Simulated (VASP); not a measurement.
All values below come from RPBE GGA, VASP's PBE PAW potentials (set 64) (plane waves; VASP).

VASP input:

### KPOINTS
```
Automatic
0
gamma
  8 8 8
```

### INCAR
```
SYSTEM = As
PREC = Accurate
ENCUT = 520
EDIFF = 1E-7
NELM = 100
ALGO = Normal
LREAL = .FALSE.
LASPH = .TRUE.
ISMEAR = 0
SIGMA = 0.05
GGA = RP
LMAXMIX = 4
LWAVE = .FALSE.
LCHARG = .FALSE.
ISIF = 4
IBRION = 2
NSW = 30
EDIFFG = -0.01
```

POSCAR:
```
As
1
    6.8111662532    -1.8069035845     1.0104881404
    6.8111662532     1.8069035845     1.0104881404
    5.8881650701     0.0000000000     4.0009346497
As
2
Direct
  0.2004551902   0.2004551902   0.2004551899
  0.7995448098   0.7995448098   0.7995448101
```

POTCAR, in this order: As (PBE.64 set). Program: vasp_std.

Output of the run:

### OUTCAR
```
 ion  position               nearest neighbor table
   1  0.200  0.200  0.200-   2 2.50   2 2.50   2 2.50
   2  0.800  0.800  0.800-   1 2.50   1 2.50   1 2.50
  LATTYP: Found a trigonal (rhomboedric) cell.
 ALAT       =     7.1188462952
 COS(alpha) =     0.8711510913
 Subroutine PRICEL returns:
 Original cell was already a primitive cell.
 Subroutine GETGRP returns: Found 12 space group operations
The static configuration has the point symmetry D_3d.
The dynamic configuration has the point symmetry D_3d.
 Subroutine INISYM returns: Found 12 space group operations
 Subroutine IBZKPT returns following result:
 Found     65 irreducible k-points:

 Following reciprocal coordinates:
            Coordinates               Weight
  0.000000  0.000000  0.000000      1.000000
  0.125000  0.000000  0.000000      6.000000
  0.250000  0.000000  0.000000      6.000000
  0.375000  0.000000  0.000000      6.000000
  0.500000  0.000000  0.000000      3.000000
  0.125000  0.125000  0.000000      6.000000
  0.250000  0.125000  0.000000     12.000000
  0.375000  0.125000  0.000000     12.000000
  0.500000  0.125000  0.000000     12.000000
 -0.375000  0.125000 -0.000000     12.000000
 -0.250000  0.125000  0.000000     12.000000
 -0.125000  0.125000  0.000000      6.000000
  0.250000  0.250000  0.000000      6.000000
  0.375000  0.250000  0.000000     12.000000
  0.500000  0.250000  0.000000     12.000000
 -0.375000  0.250000 -0.000000     12.000000
 -0.250000  0.250000  0.000000      6.000000
  0.375000  0.375000  0.000000      6.000000
  0.500000  0.375000  0.000000     12.000000
 -0.375000  0.375000  0.000000      6.000000
  0.500000  0.500000  0.000000      3.000000
  0.125000  0.125000  0.125000      2.000000
  0.250000  0.125000  0.125000      6.000000
  0.375000  0.125000  0.125000      6.000000
  0.500000  0.125000  0.125000      6.000000
 -0.375000  0.125000  0.125000      6.000000
 -0.250000  0.125000  0.125000      6.000000
 -0.125000  0.125000  0.125000      6.000000
  0.250000  0.250000  0.125000      6.000000
  0.375000  0.250000  0.125000     12.000000
  0.500000  0.250000  0.125000     12.000000
 -0.375000  0.250000  0.125000     12.000000
 -0.250000  0.250000  0.125000     12.000000
 -0.125000  0.250000  0.125000     12.000000
  0.375000  0.375000  0.125000      6.000000
  0.500000  0.375000  0.125000     12.000000
 -0.375000  0.375000  0.125000     12.000000
 -0.250000  0.375000  0.125000     12.000000
 -0.125000  0.375000  0.125000     12.000000
  0.500000  0.500000  0.125000      6.000000
   k-points           NKPTS =     65   k-points in BZ     NKDIM =     65   number of bands    NBANDS=      9
   number of dos      NEDOS =    301   number of ions     NIONS =      2
   total plane-waves  NPLWV = 157464
   dimension x,y,z NGX =    54 NGY =   54 NGZ =   54
   dimension x,y,z NGXF=   108 NGYF=  108 NGZF=  108
   ions per type =               2
   PREC   = accura    normal or accurate (medium, high low for compatibility)
   ISTART =      0    job   : 0-new  1-cont  2-samecut
   ICHARG =      2    charge: 1-file 2-atom 10-const
   ISPIN  =      1    spin polarized calculation?
   LNONCOLLINEAR =      F non collinear calculations
   LSORBIT =      F    spin-orbit coupling
   INIWAV =      1    electr: 0-lowe 1-rand  2-diag
   ENCUT  =  520.0 eV  38.22 Ry    6.18 a.u.  13.24 13.24 13.24*2*pi/ulx,y,z
   NELM   =    100;   NELMIN=  2; NELMDL= -5     # of ELM steps
   EDIFF  = 0.1E-06   stopping-criterion for ELM
   LREAL  =      F    real-space projection
   NLSPLINE    = F    spline interpolate recip. space projectors
...
```

OSZICAR:
```
       N       E                     dE             d eps       ncg     rms          rms(c)
DAV:   1     0.412669770308E+02    0.41267E+02   -0.38536E+03  1170   0.852E+02
DAV:   2    -0.656227905078E+01   -0.47829E+02   -0.46472E+02  1751   0.120E+02
DAV:   3    -0.879109646203E+01   -0.22288E+01   -0.22254E+01  1526   0.335E+01
DAV:   4    -0.880849744174E+01   -0.17401E-01   -0.17398E-01  1482   0.329E+00
DAV:   5    -0.880859283935E+01   -0.95398E-04   -0.95397E-04  1444   0.221E-01    0.336E+00
DAV:   6    -0.878355819410E+01    0.25035E-01   -0.15331E-02  1231   0.870E-01    0.203E+00
DAV:   7    -0.876945085509E+01    0.14107E-01   -0.37168E-02  1259   0.137E+00    0.132E-01
DAV:   8    -0.877011224172E+01   -0.66139E-03   -0.23259E-03  1276   0.362E-01    0.409E-02
DAV:   9    -0.877014775846E+01   -0.35517E-04   -0.56712E-04  1300   0.211E-01    0.202E-02
DAV:  10    -0.877014556975E+01    0.21887E-05   -0.36630E-05  1276   0.592E-02    0.403E-03
DAV:  11    -0.877014492999E+01    0.63976E-06   -0.92448E-06  1246   0.309E-02    0.203E-03
DAV:  12    -0.877014526524E+01   -0.33525E-06   -0.24824E-07  1345   0.560E-03    0.566E-04
DAV:  13    -0.877014542445E+01   -0.15921E-06   -0.26819E-07  1189   0.611E-03    0.171E-04
DAV:  14    -0.877014542781E+01   -0.33586E-08   -0.46606E-09   715   0.756E-04
   1 F= -.87701454E+01 E0= -.87701454E+01  d E =-.877015E+01
       N       E                     dE             d eps       ncg     rms          rms(c)
DAV:   1    -0.877386376088E+01   -0.37183E-02   -0.25603E-01  1174   0.313E+00    0.155E-01
DAV:   2    -0.877447514769E+01   -0.61139E-03   -0.89813E-03  1312   0.632E-01    0.635E-02
DAV:   3    -0.877445213648E+01    0.23011E-04   -0.14126E-04  1484   0.871E-02    0.374E-02
DAV:   4    -0.877444505542E+01    0.70811E-05   -0.35121E-05  1291   0.405E-02    0.953E-03
DAV:   5    -0.877444440778E+01    0.64764E-06   -0.95616E-07  1261   0.800E-03    0.274E-03
DAV:   6    -0.877444421688E+01    0.19089E-06   -0.18253E-07  1216   0.316E-03    0.422E-04
DAV:   7    -0.877444423229E+01   -0.15409E-07   -0.27039E-08   637   0.132E-03
   2 F= -.87744442E+01 E0= -.87744442E+01  d E =-.429880E-02
       N       E                     dE             d eps       ncg     rms          rms(c)
DAV:   1    -0.877445566918E+01   -0.11452E-04   -0.73776E-04  1174   0.168E-01    0.840E-03
DAV:   2    -0.877445800163E+01   -0.23325E-05   -0.25824E-05  1297   0.339E-02    0.332E-03
DAV:   3    -0.877445848893E+01   -0.48730E-06   -0.40628E-07  1491   0.470E-03    0.195E-03
DAV:   4    -0.877445900276E+01   -0.51383E-06   -0.93276E-08   613   0.215E-03    0.452E-04
DAV:   5    -0.877445906186E+01   -0.59104E-07   -0.68343E-09   585   0.768E-04
   3 F= -.87744591E+01 E0= -.87744591E+01  d E =-.431363E-02
       N       E                     dE             d eps       ncg     rms          rms(c)
DAV:   1    -0.877850722644E+01   -0.40482E-02   -0.12675E-01  1170   0.198E+00    0.169E-01
DAV:   2    -0.877731962326E+01    0.11876E-02   -0.43261E-03  1212   0.456E-01    0.855E-02
DAV:   3    -0.877652841691E+01    0.79121E-03   -0.26698E-03  1284   0.294E-01    0.330E-02
DAV:   4    -0.877643977030E+01    0.88647E-04   -0.25111E-04  1360   0.102E-01    0.150E-02
DAV:   5    -0.877639169509E+01    0.48075E-04   -0.38632E-05  1370   0.451E-02    0.420E-03
DAV:   6    -0.877638738412E+01    0.43110E-05   -0.58223E-06  1488   0.202E-02    0.310E-03
DAV:   7    -0.877638769096E+01   -0.30684E-06   -0.17334E-06  1233   0.143E-02    0.545E-04
DAV:   8    -0.877638771477E+01   -0.23804E-07   -0.89422E-08  1327   0.203E-03
   4 F= -.87763877E+01 E0= -.87763877E+01  d E =-.192865E-02
       N       E                     dE             d eps       ncg     rms          rms(c)
DAV:   1    -0.878116800652E+01   -0.47803E-02   -0.22664E-01  1172   0.265E+00    0.226E-01
DAV:   2    -0.877905682649E+01    0.21112E-02   -0.77033E-03  1213   0.608E-01    0.114E-01
DAV:   3    -0.877765118911E+01    0.14056E-02   -0.47645E-03  1291   0.393E-01    0.440E-02
DAV:   4    -0.877749867920E+01    0.15251E-03   -0.44665E-04  1378   0.136E-01    0.200E-02
DAV:   5    -0.877741976247E+01    0.78917E-04   -0.63601E-05  1373   0.587E-02    0.561E-03
DAV:   6    -0.877741272760E+01    0.70349E-05   -0.10301E-05  1495   0.274E-02    0.409E-03
DAV:   7    -0.877741333963E+01   -0.61203E-06   -0.30012E-06  1217   0.193E-02    0.717E-04
DAV:   8    -0.877741336594E+01   -0.26314E-07   -0.14964E-07  1419   0.259E-03
   5 F= -.87774134E+01 E0= -.87774134E+01  d E =-.295430E-02
```

File OUTCAR:
```
------------------------ aborting loop because EDIFF is reached ----------------------------------------
  FORCE on cell =-STRESS in cart. coord.  units (eV):
  Direction    XX          YY          ZZ          XY          YZ          ZX
  --------------------------------------------------------------------------------------
  Total        0.0480990      0.0589076      0.0578780      0.0000000      0.0000000     -0.0033361
  in kB        1.0011049      1.2260692      1.2046379      0.0000000      0.0000000     -0.0694354
  external PRESSURE =       1.1439373 kB  Pullay stress =       0.0000000 kB
  volume of cell :       76.98
      direct lattice vectors                 reciprocal lattice vectors
     6.699504089 -1.823009214  0.966292162     0.094335440 -0.274271790 -0.136605338
     6.699504089  1.823009214  0.966292162     0.094335440  0.274271790 -0.136605338
     5.768275834  0.000000000  3.983393672    -0.045767807  0.000000000  0.317317704
 POSITION                                       TOTAL-FORCE (eV/Angst)
 -----------------------------------------------------------------------------------
      3.86065      0.00000      1.19159         0.006744      0.000000      0.002082
     15.30664      0.00000      4.72439        -0.006744      0.000000     -0.002082
 -----------------------------------------------------------------------------------
    total drift:                                0.000000      0.000000      0.000000
  FREE ENERGIE OF THE ION-ELECTRON SYSTEM (eV)
  ---------------------------------------------------
  free  energy   TOTEN  =        -8.7774133659 eV

  energy  without entropy=       -8.7774133659  energy(sigma->0) =       -8.77741337

 reached required accuracy - stopping structural energy minimisation
```
(Selected blocks of OUTCAR.)

CONTCAR:
```
As
   1.00000000000000
     6.6995040894271138   -1.8230092139358809    0.9662921623569860
     6.6995040894271138    1.8230092139358809    0.9662921623569860
     5.7682758336831279    0.0000000000000000    3.9833936715527547
  As
     2
Direct
     0.2014185762693870    0.2014185762693870    0.2014185759804029
     0.7985814237306129    0.7985814237306129    0.7985814240195971
```

The compound is As, started from the a7 structure (grey arsenic). RPBE lacks dispersion forces, and the layers have come apart: the hexagonal c axis is 20.06 Å here, far longer than in real grey arsenic. The cell thus describes nearly isolated layers, not the bulk semimetal. This cell is one point of a volume scan, at 0.97 of the reference volume. Symmetry was kept, so distortions that lower it aren't found.
